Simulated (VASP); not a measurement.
The cell holds one CsCl (CsCl type) (110) slab, with vacuum along c, ions free to move until forces fall under 0.03 eV/Å, no reconstruction beyond this cell, dipole correction on. Ionisation potential and electron affinity count from the cell's own band edges, surface states included.

Consider the following.

```
CELL_PARAMETERS angstrom
      5.95251     0.00000     0.00000
      0.00000     4.20906     0.00000
      0.00000     0.00000    27.22928
ATOMIC_POSITIONS crystal
  Cs 0.25000 0.00000 0.33675
  Cs 0.75000 0.00000 0.44459
  Cs 0.25000 0.00000 0.55541
  Cs 0.75000 0.00000 0.66325
  Cl 0.75000 0.50000 0.33679
  Cl 0.25000 0.50000 0.44425
  Cl 0.75000 0.50000 0.55575
  Cl 0.25000 0.50000 0.66321
```

These are PBE GGA, VASP's PBE PAW potentials (set 64) (plane waves; VASP) values and carry that method's errors. Run with 400 eV cut-off, 4×5×1 Γ-centred mesh, Gaussian smearing of 0.050 eV, potentials Cs_sv Cl.

Slab and bulk use different k-meshes, so the surface energy is good to a few per cent at best. Unless said otherwise, spin-orbit coupling is left out, though it shifts the bands of the heavy elements here.

### Question
Predict its surface energy, ionisation potential, electron affinity, band gap (on the k-mesh).

### Answer

```yaml
surface_energy: 0.14 J/m^2
ionisation_potential: 5.37 eV
electron_affinity: 1.09 eV
band gap (on the k-mesh): 4.28 eV
```

The cell is a thin slab with vacuum, built from CsCl (CsCl type): (110) face.
